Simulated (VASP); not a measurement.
# GdAl2: structure and properties in VASP

What structure does GdAl2 take at this level, and what are its properties? The steps: magnetic order: ferromagnetic, magnetic order: antiferromagnetic within the cell, magnetic order: antiferromagnetic, q = (0, 0, 1/2), magnetic order: antiferromagnetic, q = (1/2, 1/2, 0), the orders side by side, full relaxation (r2SCAN + rVV10 + U), single point with fields (r2SCAN + rVV10 + U), bands along the symmetry lines (r2SCAN + rVV10 + U), total and projected DOS (r2SCAN + rVV10 + U) and field gradients at the nuclei (r2SCAN + rVV10 + U). The start is a computed cell from the Materials Project.

Main program and level: VASP 6.6.1; r2SCAN with rVV10, DFT+U (Gd f 5 eV), spin-polarised from a ferromagnetic start; plane waves and PAW (Gd, Al), in the first sound run; inputs show where later runs differ.

### Step 1. The structure

It takes space group Fd-3m (No. 227, cubic). Conventional cell: a = 7.884 Å, b = 7.884 Å, c = 7.884 Å, α = 90.00°, β = 90.00°, γ = 90.00°. Nearest to Gd lie 12 Al at 3.27 Å and 4 Gd at 3.41 Å. Al has 6 Al at 2.79 Å and 6 Gd at 3.27 Å nearest. Farther neighbours are not listed.

### Step 2. Magnetic order: ferromagnetic

The properties of a magnet depend on its order, so a few collinear patterns are compared first on the cell as listed, beginning with all moments parallel. r2SCAN adds the kinetic-energy density, costs more than a GGA and is run with LASPH. LUSE_VDW switches on a nonlocal correlation term for dispersion. A Hubbard U penalises fractional filling of the localised shell, which semilocal functionals favour.

Contents of INCAR:

```
SYSTEM = GdAl2
PREC = Accurate
ENCUT = 450
EDIFF = 1E-06
NELM = 150
ISMEAR = 1
SIGMA = 0.2
LREAL = .FALSE.
ALGO = Normal
METAGGA = R2SCAN
LUSE_VDW = .TRUE.
IVDW_NL = 2
BPARAM = 11.95
CPARAM = 0.0093
LASPH = .TRUE.
NBANDS = 42
ISPIN = 2
MAGMOM = 7 7 0 0 0 0
LDAU = .TRUE.
LDAUTYPE = 2
LDAUL = 3 -1
LDAUU = 5 0
LDAUJ = 0 0
LDAUPRINT = 1
LMAXMIX = 6
AMIX = 0.2
BMIX = 1E-04
AMIX_MAG = 0.8
BMIX_MAG = 1E-04
LORBIT = 11
LWAVE = .FALSE.
LCHARG = .FALSE.
KPAR = 8
ISIF = 2
```

Contents of POSCAR:

```
GdAl2
1.0
    0.0000000000      3.9421939115      3.9421939115
    3.9421939115      0.0000000000      3.9421939115
    3.9421939115      3.9421939115      0.0000000000
Gd Al
2 4
Direct
    0.5000000000      0.5000000000      0.5000000000
    0.7500000000      0.7500000000      0.7500000000
    0.1250000000      0.1250000000      0.1250000000
    0.6250000000      0.1250000000      0.1250000000
    0.1250000000      0.6250000000      0.1250000000
    0.1250000000      0.1250000000      0.6250000000
```

Contents of KPOINTS:

```
Automatic mesh
0
Gamma
5 5 5
0 0 0
```

PAW data sets: Gd and Al (PBE family, release 64).

On the command line:

```sh
$ mpirun -np 8 vasp_std
```

What it wrote:

```text
[banner, memory and clock lines left out]
running    8 mpi-ranks, on    1 nodes
 distrk:  each k-point on    1 cores,    8 groups
 distr:  one band on    1 cores,    1 groups

 POSCAR found type information on POSCAR GdAl
 POSCAR found :  2 types and       6 ions
|                                                                             |
|           W    W    AA    RRRRR   N    N  II  N    N   GGGG   !!!           |
|           W    W   A  A   R    R  NN   N  II  NN   N  G    G  !!!           |
|           W    W  A    A  R    R  N N  N  II  N N  N  G       !!!           |
|           W WW W  AAAAAA  RRRRR   N  N N  II  N  N N  G  GGG   !            |
|           WW  WW  A    A  R   R   N   NN  II  N   NN  G    G                |
|           W    W  A    A  R    R  N    N  II  N    N   GGGG   !!!           |
|                                                                             |
|     For optimal performance we recommend to set                             |
|       NCORE = 2 up to number-of-cores-per-socket                            |
|     NCORE specifies how many cores store one orbital (NPAR=cpu/NCORE).      |
|     This setting can greatly improve the performance of VASP for DFT.       |
|     The default, NCORE=1 might be grossly inefficient on modern             |
|     multi-core architectures or massively parallel machines. Do your        |
|     Unfortunately you need to use the default for GW and RPA                |
|     calculations (for HF NCORE is supported but not extensively tested      |
|     yet).                                                                   |
|                                                                             |

|                                                                             |
|               ----> ADVICE to this user running VASP <----                  |
|                                                                             |
|     You have switched on vdW-DFT.                                           |
|     This routine was written and supplied by Jiri Klimes. We recommend      |
|     that you carefully read and cite the following publications:            |
|       J. Klimes, D.R. Bowler, A. Michelides                                 |
|          J. Phys.: Cond Matt. 22 022201 (2010)                              |
|       J. Klimes, D.R. Bowler, A. Michelides                                 |
|          Phys. Rev. B. 83, 195131 (2011)                                    |
|     and references therein.                                                 |
|                                                                             |

|                                                                             |
|               ----> ADVICE to this user running VASP <----                  |
|                                                                             |
|     You enforced a specific xc type in the INCAR file but a different       |
|     [... a line on the potential file left out ...]
|     I HOPE YOU KNOW WHAT YOU ARE DOING!                                     |
|                                                                             |

 LDA part: xc-table for (None), standard interpolation
 POSCAR, INCAR and KPOINTS ok, starting setup
 FFT: planning ... GRIDC
 FFT: planning ... GRID_SOFT
 FFT: planning ... GRID
 WAVECAR not read
 entering main loop
       N       E                     dE             d eps       ncg     rms          rms(c)
Total rVV10 correction in eV:      1.2446194    58.1387899
Total rVV10 correction in eV:      1.2446194    58.1387899
Total rVV10 correction in eV:      1.2446194    58.1387899
Total rVV10 correction in eV:      1.2446194    58.1387899
Total rVV10 correction in eV:      1.2446194    58.1387899
Total rVV10 correction in eV:      1.2446194    58.1387899
Total rVV10 correction in eV:      1.2446194    58.1387899
Total rVV10 correction in eV:      1.2446194    58.1387899
DAV:   1     0.267759407549E+03    0.26776E+03   -0.15201E+04  2528   0.451E+03
DAV:   2    -0.314917414531E+02   -0.29925E+03   -0.25683E+03  2616   0.496E+02
DAV:   3    -0.988144649100E+02   -0.67323E+02   -0.64433E+02  2670   0.173E+02
DAV:   4    -0.110446423816E+03   -0.11632E+02   -0.11435E+02  3310   0.574E+01
DAV:   5    -0.112260527381E+03   -0.18141E+01   -0.18078E+01  3310   0.207E+01    0.833E+01
Total rVV10 correction in eV:      1.2282222    58.1387916
Total rVV10 correction in eV:      1.2282222    58.1387916
Total rVV10 correction in eV:      1.2282222    58.1387916
Total rVV10 correction in eV:      1.2282222    58.1387916
Total rVV10 correction in eV:      1.2282222    58.1387916
Total rVV10 correction in eV:      1.2282222    58.1387916
Total rVV10 correction in eV:      1.2282222    58.1387916
Total rVV10 correction in eV:      1.2282222    58.1387916
DAV:   6    -0.109026236243E+03    0.32343E+01   -0.30122E+01  2490   0.172E+02    0.528E+01
Total rVV10 correction in eV:      1.2250736    58.1387919
Total rVV10 correction in eV:      1.2250736    58.1387919
Total rVV10 correction in eV:      1.2250736    58.1387919
Total rVV10 correction in eV:      1.2250736    58.1387919
Total rVV10 correction in eV:      1.2250736    58.1387919
Total rVV10 correction in eV:      1.2250736    58.1387919
Total rVV10 correction in eV:      1.2250736    58.1387919
Total rVV10 correction in eV:      1.2250736    58.1387919
DAV:   7    -0.110682720898E+03   -0.16565E+01   -0.33758E+00  2920   0.197E+01    0.570E+01
Total rVV10 correction in eV:      1.2238991    58.1387919
Total rVV10 correction in eV:      1.2238991    58.1387919
Total rVV10 correction in eV:      1.2238991    58.1387919
Total rVV10 correction in eV:      1.2238991    58.1387919
Total rVV10 correction in eV:      1.2238991    58.1387919
Total rVV10 correction in eV:      1.2238991    58.1387919
Total rVV10 correction in eV:      1.2238991    58.1387919
Total rVV10 correction in eV:      1.2238991    58.1387919
DAV:   8    -0.110827038544E+03   -0.14432E+00   -0.43074E-01  3248   0.566E+00    0.552E+01
Total rVV10 correction in eV:      1.2227721    58.1387919
Total rVV10 correction in eV:      1.2227721    58.1387919
Total rVV10 correction in eV:      1.2227721    58.1387919
Total rVV10 correction in eV:      1.2227721    58.1387919
Total rVV10 correction in eV:      1.2227721    58.1387919
Total rVV10 correction in eV:      1.2227721    58.1387919
Total rVV10 correction in eV:      1.2227721    58.1387919
Total rVV10 correction in eV:      1.2227721    58.1387919
DAV:   9    -0.110783591978E+03    0.43447E-01   -0.16773E-01  2728   0.684E+00    0.265E+01
Total rVV10 correction in eV:      1.2219673    58.1387919
Total rVV10 correction in eV:      1.2219673    58.1387919
Total rVV10 correction in eV:      1.2219673    58.1387919
Total rVV10 correction in eV:      1.2219673    58.1387919
Total rVV10 correction in eV:      1.2219673    58.1387919
Total rVV10 correction in eV:      1.2219673    58.1387919
Total rVV10 correction in eV:      1.2219673    58.1387919
Total rVV10 correction in eV:      1.2219673    58.1387919
DAV:  10    -0.110791670836E+03   -0.80789E-02   -0.30851E-02  3136   0.139E+00    0.976E+00
Total rVV10 correction in eV:      1.2216335    58.1387919
Total rVV10 correction in eV:      1.2216335    58.1387919
Total rVV10 correction in eV:      1.2216335    58.1387919
Total rVV10 correction in eV:      1.2216335    58.1387919
Total rVV10 correction in eV:      1.2216335    58.1387919
Total rVV10 correction in eV:      1.2216335    58.1387919
Total rVV10 correction in eV:      1.2216335    58.1387919
Total rVV10 correction in eV:      1.2216335    58.1387919
DAV:  11    -0.110795816257E+03   -0.41454E-02   -0.13383E-02  3056   0.909E-01    0.909E+00
Total rVV10 correction in eV:      1.2217464    58.1387919
Total rVV10 correction in eV:      1.2217464    58.1387919
Total rVV10 correction in eV:      1.2217464    58.1387919
Total rVV10 correction in eV:      1.2217464    58.1387919
Total rVV10 correction in eV:      1.2217464    58.1387919
Total rVV10 correction in eV:      1.2217464    58.1387919
Total rVV10 correction in eV:      1.2217464    58.1387919
Total rVV10 correction in eV:      1.2217464    58.1387919
DAV:  12    -0.110795538627E+03    0.27763E-03   -0.44249E-03  2904   0.746E-01    0.527E+00
Total rVV10 correction in eV:      1.2219463    58.1387919
Total rVV10 correction in eV:      1.2219463    58.1387919
Total rVV10 correction in eV:      1.2219463    58.1387919
Total rVV10 correction in eV:      1.2219463    58.1387919
Total rVV10 correction in eV:      1.2219463    58.1387919
Total rVV10 correction in eV:      1.2219463    58.1387919
Total rVV10 correction in eV:      1.2219463    58.1387919
Total rVV10 correction in eV:      1.2219463    58.1387919
DAV:  13    -0.110795885615E+03   -0.34699E-03   -0.16660E-03  2920   0.485E-01    0.871E-01
Total rVV10 correction in eV:      1.2221108    58.1387919
Total rVV10 correction in eV:      1.2221108    58.1387919
Total rVV10 correction in eV:      1.2221108    58.1387919
Total rVV10 correction in eV:      1.2221108    58.1387919
Total rVV10 correction in eV:      1.2221108    58.1387919
Total rVV10 correction in eV:      1.2221108    58.1387919
Total rVV10 correction in eV:      1.2221108    58.1387919
Total rVV10 correction in eV:      1.2221108    58.1387919
DAV:  14    -0.110795978659E+03   -0.93045E-04   -0.33063E-04  2984   0.122E-01    0.299E-01
Total rVV10 correction in eV:      1.2221796    58.1387919
Total rVV10 correction in eV:      1.2221796    58.1387919
Total rVV10 correction in eV:      1.2221796    58.1387919
Total rVV10 correction in eV:      1.2221796    58.1387919
Total rVV10 correction in eV:      1.2221796    58.1387919
Total rVV10 correction in eV:      1.2221796    58.1387919
Total rVV10 correction in eV:      1.2221796    58.1387919
Total rVV10 correction in eV:      1.2221796    58.1387919
DAV:  15    -0.110795977521E+03    0.11379E-05   -0.22171E-05  3192   0.319E-02    0.944E-02
Total rVV10 correction in eV:      1.2222423    58.1387919
Total rVV10 correction in eV:      1.2222423    58.1387919
Total rVV10 correction in eV:      1.2222423    58.1387919
Total rVV10 correction in eV:      1.2222423    58.1387919
Total rVV10 correction in eV:      1.2222423    58.1387919
Total rVV10 correction in eV:      1.2222423    58.1387919
Total rVV10 correction in eV:      1.2222423    58.1387919
Total rVV10 correction in eV:      1.2222423    58.1387919
DAV:  16    -0.110795968988E+03    0.85337E-05   -0.20182E-05  2832   0.539E-02    0.670E-02
Total rVV10 correction in eV:      1.2222588    58.1387919
Total rVV10 correction in eV:      1.2222588    58.1387919
Total rVV10 correction in eV:      1.2222588    58.1387919
Total rVV10 correction in eV:      1.2222588    58.1387919
Total rVV10 correction in eV:      1.2222588    58.1387919
Total rVV10 correction in eV:      1.2222588    58.1387919
Total rVV10 correction in eV:      1.2222588    58.1387919
Total rVV10 correction in eV:      1.2222588    58.1387919
DAV:  17    -0.110795970214E+03   -0.12265E-05   -0.29293E-06  2088   0.189E-02    0.346E-02
Total rVV10 correction in eV:      1.2222662    58.1387919
Total rVV10 correction in eV:      1.2222662    58.1387919
Total rVV10 correction in eV:      1.2222662    58.1387919
Total rVV10 correction in eV:      1.2222662    58.1387919
Total rVV10 correction in eV:      1.2222662    58.1387919
Total rVV10 correction in eV:      1.2222662    58.1387919
Total rVV10 correction in eV:      1.2222662    58.1387919
Total rVV10 correction in eV:      1.2222662    58.1387919
DAV:  18    -0.110795970198E+03    0.16636E-07   -0.18638E-06  1736   0.127E-02
Total rVV10 correction in eV:      1.2222605    58.1387919
Total rVV10 correction in eV:      1.2222605    58.1387919
Total rVV10 correction in eV:      1.2222605    58.1387919
Total rVV10 correction in eV:      1.2222605    58.1387919
Total rVV10 correction in eV:      1.2222605    58.1387919
Total rVV10 correction in eV:      1.2222605    58.1387919
Total rVV10 correction in eV:      1.2222605    58.1387919
Total rVV10 correction in eV:      1.2222605    58.1387919
Total rVV10 correction in eV:      1.2222688    58.1387919
Total rVV10 correction in eV:      1.2222688    58.1387919
Total rVV10 correction in eV:      1.2222688    58.1387919
Total rVV10 correction in eV:      1.2222688    58.1387919
Total rVV10 correction in eV:      1.2222688    58.1387919
Total rVV10 correction in eV:      1.2222688    58.1387919
Total rVV10 correction in eV:      1.2222688    58.1387919
Total rVV10 correction in eV:      1.2222688    58.1387919
   1 F= -.11079597E+03 E0= -.11079680E+03  d E =0.247782E-02  mag=    15.3349
```

It took 2.2 min on 8 MPI ranks of Intel Xeon 6975P-C (Granite Rapids), shared host; peak memory 4.7 GiB.

The logs omit lines about the potential files and the build; timing stands in the text.

(Continued in part 2 of 15.)

[Lines on the potential files, build, host, timing and source positions are cut from VASP's logs without a mark.]

[Logs are printed without paths, hosts, clocks, repeated set-up lines and the standing remarks that a program may print on its own settings, such as how far it seeks lower states.]

[Hosts, paths, dates, database ids (printed as entryN), source tags and the programs' standing remarks are cut or masked in the printed files.]

[A measured line is paired with the nearest computed mode of its activity, which favours agreement.]

[In band tables of VASP the shares of atoms and orbitals are scaled to a sum of 1 inside the atoms' spheres.]
